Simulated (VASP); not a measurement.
# BeB2 (P4_2/mnm) in VASP: relaxation of cell and atoms with PBEsol

Aim: the relaxation of cell and atoms of BeB2 with PBEsol.

Everything below comes from runs of VASP 6.6.1. Logs are shortened: lines on timing, memory, paths and dates and some standing lists are left out, and cuts for length are marked.

### Step 1. The cell of the first run

The structure is tetragonal, space group P4_2/mnm (No. 136). The conventional cell has a = 3.682 Å, b = 3.682 Å, c = 3.976 Å, α = 90.00°, β = 90.00°, γ = 90.00°. Within 2.4 Å of Be (site symmetry mmm) lie 6 B at 1.80 to 2.14 Å. Within 2.2 Å of B (site symmetry m2m) lie 1 B at 1.60 Å and 3 Be at 1.80 to 2.14 Å.

### Step 2. Relaxation of cell and atoms, PBEsol

The input, INCAR:

```
SYSTEM = BeB2
ALGO = Normal
EDIFF = 1E-6
EDIFFG = -0.01
ENCUT = 600
GGA = PS
IBRION = 2
ISIF = 3
ISMEAR = -1
LASPH = .TRUE.
LCHARG = .FALSE.
LREAL = .FALSE.
LWAVE = .FALSE.
NELM = 80
NSW = 80
PREC = Accurate
SIGMA = 0.1
```

The input, KPOINTS:

```
k-points
0
G
  12 12 11
  0 0 0
```

The input, POSCAR:

```
BeB2
1.0
    3.6821474843      0.0000000000      0.0000000000
    0.0000000000      3.6821474843      0.0000000000
    0.0000000000      0.0000000000      3.9757241903
Be B
2 4
Direct
    0.0000000000      0.0000000000      0.0000000000
    0.5000000000      0.5000000000      0.5000000000
    0.3464765806      0.3464765806      0.0000000000
    0.1535234194      0.8464765806      0.5000000000
    0.6535234194      0.6535234194      0.0000000000
    0.8464765806      0.1535234194      0.5000000000
```

Potentials or basis: VASP PAW PBE potentials, release 64 (Be, B).

Started as:

```bash
$ cat potpaw_PBE.64/Be/POTCAR potpaw_PBE.64/B/POTCAR > POTCAR
$ mpirun -np 1 vasp_std > vasp.out
```

OUTCAR:

```text
SYSTEM = BeB2
   EDIFF = 1E-6
   EDIFFG = -0.01
   ENCUT = 600
   GGA = PS
   IBRION = 2
   ISIF = 3
   ISMEAR = -1
   LASPH = .TRUE.
   LREAL = .FALSE.
   NELM = 80
   NSW = 80
   PREC = Accurate

 ion  position               nearest neighbor table
   1  0.000  0.000  0.000-   3 1.80   5 1.80   4 2.14   6 2.14   4 2.14   6 2.14
   2  0.500  0.500  0.500-   4 1.80   6 1.80   5 2.14   3 2.14   3 2.14   5 2.14
   3  0.346  0.346  0.000-   5 1.60   1 1.80   2 2.14   2 2.14
   4  0.154  0.846  0.500-   6 1.60   2 1.80   1 2.14   1 2.14
   5  0.654  0.654  0.000-   3 1.60   1 1.80   2 2.14   2 2.14
   6  0.846  0.154  0.500-   4 1.60   2 1.80   1 2.14   1 2.14

  LATTYP: Found a simple tetragonal cell.
 ALAT       =     3.6821474843
 C/A-ratio  =     1.0797297521

  Lattice vectors:

 A1 = (   3.6821474843,   0.0000000000,   0.0000000000)
 A2 = (   0.0000000000,   3.6821474843,   0.0000000000)
 A3 = (   0.0000000000,   0.0000000000,   3.9757241903)

Analysis of symmetry for initial positions (statically):
=====================================================================
 Subroutine PRICEL returns:
 Original cell was already a primitive cell.

 Routine SETGRP: Setting up the symmetry group for a
 simple tetragonal supercell.

 Subroutine GETGRP returns: Found 16 space group operations
 (whereof  8 operations were pure point group operations)
 out of a pool of 16 trial point group operations.

The static configuration has the point symmetry D_2h.
 The point group associated with its full space group is D_4h.

Analysis of symmetry for dynamics (positions and initial velocities):
=====================================================================
 Subroutine PRICEL returns:
 Original cell was already a primitive cell.

 Routine SETGRP: Setting up the symmetry group for a
 simple tetragonal supercell.

 Subroutine GETGRP returns: Found 16 space group operations
 (whereof  8 operations were pure point group operations)
 out of a pool of 16 trial point group operations.

The dynamic configuration has the point symmetry D_2h.
 The point group associated with its full space group is D_4h.

 Subroutine INISYM returns: Found 16 space group operations
 (whereof  8 operations are pure point group operations),
 and found     1 'primitive' translations

----------------------------------------------------------------------------------------

                                     Primitive cell

  volume of cell :      53.9037

  direct lattice vectors                    reciprocal lattice vectors
     3.682147484  0.000000000  0.000000000     0.271580648  0.000000000  0.000000000
     0.000000000  3.682147484  0.000000000     0.000000000  0.271580648  0.000000000
     0.000000000  0.000000000  3.975724190     0.000000000  0.000000000  0.251526502

  length of vectors
     3.682147484  3.682147484  3.975724190     0.271580648  0.271580648  0.251526502

  position of ions in fractional coordinates (direct lattice)
     0.000000000  0.000000000  0.000000000
     0.500000000  0.500000000  0.500000000
     0.346476581  0.346476581  0.000000000
     0.153523419  0.846476581  0.500000000
     0.653523419  0.653523419  0.000000000
     0.846476581  0.153523419  0.500000000

  ion indices of the primitive-cell ions
   primitive index   ion index
                 1           1
                 2           2
                 3           3
                 4           4
                 5           5
                 6           6

----------------------------------------------------------------------------------------

 KPOINTS: k-points

Automatic generation of k-mesh.
 Grid dimensions read from file:
 generate k-points for:   12   12   11

 Generating k-lattice:

  Cartesian coordinates                     Fractional coordinates (reciprocal lattice)
     0.022631721  0.000000000  0.000000000     0.083333333  0.000000000  0.000000000
     0.000000000  0.022631721  0.000000000     0.000000000  0.083333333  0.000000000
     0.000000000  0.000000000  0.022866046     0.000000000  0.000000000  0.090909091

  Length of vectors
     0.022631721  0.022631721  0.022866046

  Shift w.r.t. Gamma in fractional coordinates (k-lattice)
     0.000000000  0.000000000  0.000000000

 Subroutine IBZKPT returns following result:
 ===========================================

 Found    168 irreducible k-points:

 Following reciprocal coordinates:
            Coordinates               Weight
  0.000000  0.000000  0.000000      1.000000
  0.083333  0.000000  0.000000      4.000000
  0.166667  0.000000  0.000000      4.000000
  0.250000  0.000000  0.000000      4.000000
  0.333333  0.000000  0.000000      4.000000
  0.416667  0.000000  0.000000      4.000000
[... 16 lines left out ...]
  0.333333  0.333333  0.000000      4.000000
  0.416667  0.333333  0.000000      8.000000
 [... further k-points ...]
   k-points           NKPTS =    168   k-points in BZ     NKDIM =    168   number of bands    NBANDS=     12
   number of dos      NEDOS =    301   number of ions     NIONS =      6
   total plane-waves  NPLWV =  28800
   dimension x,y,z NGX =    30 NGY =   30 NGZ =   32
   dimension x,y,z NGXF=    60 NGYF=   60 NGZF=   64
   ions per type =               2   4
   NGX,Y,Z   is equivalent  to a cutoff of  13.54, 13.54, 13.38 a.u.
   NGXF,Y,Z  is equivalent  to a cutoff of  27.09, 27.09, 26.76 a.u.
 SYSTEM =  BeB2
   PREC   = accura    normal or accurate (medium, high low for compatibility)
   ISTART =      0    job   : 0-new  1-cont  2-samecut
   ICHARG =      2    charge: 1-file 2-atom 10-const
   ISPIN  =      1    spin polarized calculation?
   LNONCOLLINEAR =      F non collinear calculations
   LSORBIT =      F    spin-orbit coupling
   LASPH  =      T    aspherical Exc in radial PAW
   ENCUT  =  600.0 eV  44.10 Ry    6.64 a.u.   7.35  7.35  7.94*2*pi/ulx,y,z
   NELM   =     80;   NELMIN=  2; NELMDL= -5     # of ELM steps
   EDIFF  = 0.1E-05   stopping-criterion for ELM
   LREAL  =      F    real-space projection
   EDIFFG = -.1E-01   stopping-criterion for IOM
   NSW    =     80    number of steps for IOM
   IBRION =      2    ionic relax: 0-MD 1-quasi-New 2-CG
   NFREE  =      1    steps in history (QN), initial steepest desc. (CG)
   ISIF   =      3    stress and relaxation
   ISYM   =      2    0-nonsym 1-usesym 2-fastsym
   POTIM  = 0.5000    time-step for ionic-motion
   TEBEG  =    0.0;   TEEND  =   0.0 temperature during run
   PSTRESS=    0.0 pullay stress
   NELECT =      16.0000    total number of electrons
   NUPDOWN=      -1.0000    fix difference up-down
   EMIN   =  10.00;   EMAX   =-10.00  energy-range for DOS
   EFERMI =   0.00;   METHOD = LEGACY
   ISMEAR =    -1;   SIGMA  =   0.10  broadening in eV -4-tet -1-fermi 0-gaus
   EFERMI_NEDOS =   21; number of points for ismear=-14 and -15
   IALGO  =     38    algorithm
   IMIX   =      4    mixing-type and parameters
     AMIX     =   0.40;   BMIX     =  1.00
     AMIX_MAG =   1.60;   BMIX_MAG =  1.00
  volume/ion in A,a.u.               =       8.98        60.63
  Fermi-wavevector in a.u.,A,eV,Ry     =   1.092049  2.063673 16.225901  1.192570
  Thomas-Fermi vector in A             =   2.228306
   LORBIT       =      0    0 simple, 1 ext, 2 COOP (PROOUT), +10 PAW based schemes
   GGA     = PS    functional components
   LHFCALC =     F    Hartree Fock is set to
   AEXX    =    0.0000 exact exchange contribution
   IVDW    =     0    specifies the selected vdW correction
   LEPSILON=     F    determine dielectric tensor
   LRPA    =     F    only Hartree local field effects (RPA)
 conjugate gradient relaxation of ions
 non-spin polarized calculation
  energy-cutoff  :      600.00
  volume of cell :       53.90
 maximum number of plane-waves:      1828
 NGX is ok and might be reduce to    30
   NGX = 15   NGY = 15   NGZ = 15

--------------------------------------- Ionic step        1  -------------------------------------------

 number of electron      16.0000000 magnetization

 Free energy of the ion-electron system (eV)
  ---------------------------------------------------
  ext. energy  EPLUGINS =         0.00000000
  ---------------------------------------------------
  free energy    TOTEN  =       -28.92618456 eV

  energy without entropy =      -28.87076255  energy(sigma->0) =      -28.89847355

------------------------ aborting loop because EDIFF is reached ----------------------------------------

  FORCE on cell =-STRESS in cart. coord.  units (eV):
  Direction    XX          YY          ZZ          XY          YZ          ZX
  --------------------------------------------------------------------------------------
  -------------------------------------------------------------------------------------
  Total        0.0674007      0.0674007      0.1808960     -0.0000000      0.0000000      0.0000000
  in kB        2.0033475      2.0033475      5.3767631     -0.0000000      0.0000000      0.0000000
  external PRESSURE =       3.1278194 kB  Pullay stress =       0.0000000 kB
[... 101 lines left out ...]
  FREE ENERGIE OF THE ION-ELECTRON SYSTEM (eV)
  ---------------------------------------------------
  free  energy   TOTEN  =       -28.9264056020 eV

  energy  without entropy=      -28.8711379516  energy(sigma->0) =      -28.89877178

[... ionic steps 4 to 7 ...]

--------------------------------------- Ionic step        8  -------------------------------------------

 number of electron      15.9999999 magnetization

------------------------ aborting loop because EDIFF is reached ----------------------------------------
[... 75 lines left out ...]
--------------------------------------- Ionic step       10  -------------------------------------------

 number of electron      15.9999999 magnetization

 Free energy of the ion-electron system (eV)
  ---------------------------------------------------
  ext. energy  EPLUGINS =         0.00000000
  ---------------------------------------------------
  free energy    TOTEN  =       -28.92723085 eV

  energy without entropy =      -28.87336171  energy(sigma->0) =      -28.90029628

 E-fermi :   4.6834     XC(G=0): -10.7129

 val. band max:        4.6685131186   @ k =   0.2500   0.2500   0.3636
 cond. band min:       4.7134775852   @ k =   0.5000   0.1667   0.1818
 fundamental gap:      0.0449644666
 Fermi energy:         4.6834406039

 k-point     1 :       0.0000    0.0000    0.0000
  band No.  band energies     occupation
      1      -7.8609      2.00000
      2      -2.5494      2.00000
      3      -1.1223      2.00000
      4       0.6837      2.00000
      5       0.6837      2.00000
      6       2.2356      2.00000
      7       3.4056      1.99999
      8       3.5009      1.99999
      9       5.5098      0.00052
     10       7.4327      0.00000
     11       7.4327      0.00000
     12       8.8466      0.00000
[... 331 lines left out ...]
 k-point    24 :       0.4167    0.3333    0.0000
  band No.  band energies     occupation
      1      -5.5365      2.00000
      2      -4.4169      2.00000
      3      -2.3186      2.00000
      4      -1.3052      2.00000
      5       1.3371      2.00000
      6       2.3290      2.00000
      7       2.7126      2.00000
      8       3.5153      1.99998
      9       4.3262      1.94538
     10       4.9907      0.08852
     11       6.9376      0.00000
     12       7.8076      0.00000

 [... further k-points ...]

------------------------ aborting loop because EDIFF is reached ----------------------------------------

  FORCE on cell =-STRESS in cart. coord.  units (eV):
  Direction    XX          YY          ZZ          XY          YZ          ZX
  --------------------------------------------------------------------------------------
  -------------------------------------------------------------------------------------
  Total       -0.0417529     -0.0417529     -0.0190330     -0.0000000      0.0000000      0.0000000
  in kB       -1.2310428     -1.2310428     -0.5611704     -0.0000000      0.0000000      0.0000000
  external PRESSURE =      -1.0077520 kB  Pullay stress =       0.0000000 kB
[... 21 lines left out ...]
  FREE ENERGIE OF THE ION-ELECTRON SYSTEM (eV)
  ---------------------------------------------------
  free  energy   TOTEN  =       -28.9272308475 eV

  energy  without entropy=      -28.8733617109  energy(sigma->0) =      -28.90029628

 reached required accuracy - stopping structural energy minimisation
```

Run time: 3.8 min. Hardware: 1 thread of Intel Xeon 6975P-C (Granite Rapids), shared host; peak memory 0.26 GiB.

What came out:

```yaml
Free_energy: -28.9272 eV
Relaxed_volume: 9.06 Å³/atom
Relaxed_cell: a = 3.675 Å, b = 3.675 Å, c = 4.023 Å, α = 90.00°, β = 90.00°, γ = 90.00°
Space_group_after_relaxing_to_0.1_Å: P4_2/mnm (No. 136)
Energy_gained_by_relaxing: 0.2 meV/atom
Ionic_steps: 10
Pressure_after_relaxing: -0.1 GPa
Largest_force_after_relaxing: 0.006 eV/Å
Band_gap_on_the_k_mesh: zero (bands 8 and 9 overlap by 1.81 eV)
```

Forces in eV/Å, atoms in the order of the input:
```
Be   0.000  0.000  0.000
Be   0.000  0.000  0.000
B    0.004  0.004  0.000
B   -0.004  0.004  0.000
B   -0.004 -0.004  0.000
B    0.004 -0.004  0.000
```

The path:
```
step  energy change (eV)  largest force (eV/Å)  pressure (GPa)  volume (Å³)
   1              0.0000                0.0078            0.31        53.90
   2             -0.0002                0.0200            0.01        54.04
   3             -0.0002                0.0284           -0.08        54.08
   4             -0.0004                0.0045           -0.11        54.13
   5             -0.0005                0.0395           -0.18        54.23
   6             -0.0006                0.0379           -0.18        54.25
   7             -0.0008                0.0325           -0.16        54.31
   8             -0.0010                0.0219           -0.14        54.42
   9             -0.0010                0.0249           -0.14        54.39
  10             -0.0010                0.0059           -0.10        54.34
```

Final structure:
```
Be B
1.0
     3.67510    0.00000    0.00000
     0.00000    3.67510    0.00000
     0.00000    0.00000    4.02333
Be B
2 4
Direct
  0.00000 0.00000 0.00000
  0.50000 0.50000 0.50000
  0.34637 0.34637 0.00000
  0.15363 0.84637 0.50000
  0.65363 0.65363 0.00000
  0.84637 0.15363 0.50000
```

Levels at points of the mesh, in eV from the Fermi level:
| k point | band 4 | band 5 | band 6 | band 7 | band 8 | band 9 | band 10 | band 11 | band 12 |
| --- | --- | --- | --- | --- | --- | --- | --- | --- | --- |
| (0.00, 0.00, 0.00) | -4.00 | -4.00 | -2.45 | -1.28 | -1.18 | 0.83 | 2.75 | 2.75 | 4.16 |
| (0.50, 0.00, 0.00) | -3.96 | -3.49 | -3.49 | -2.51 | -2.51 | 0.86 | 0.86 | 2.76 | 2.76 |
| (0.50, 0.50, 0.00) | -7.55 | -2.53 | -2.53 | -0.87 | -0.87 | -0.86 | -0.86 | 1.84 | 1.84 |

Caveat: the PAW data sets were made with another functional, which shifts forces and pressure a little.

The gap in the log of VASP goes by the Fermi energy; the results here count the filled bands.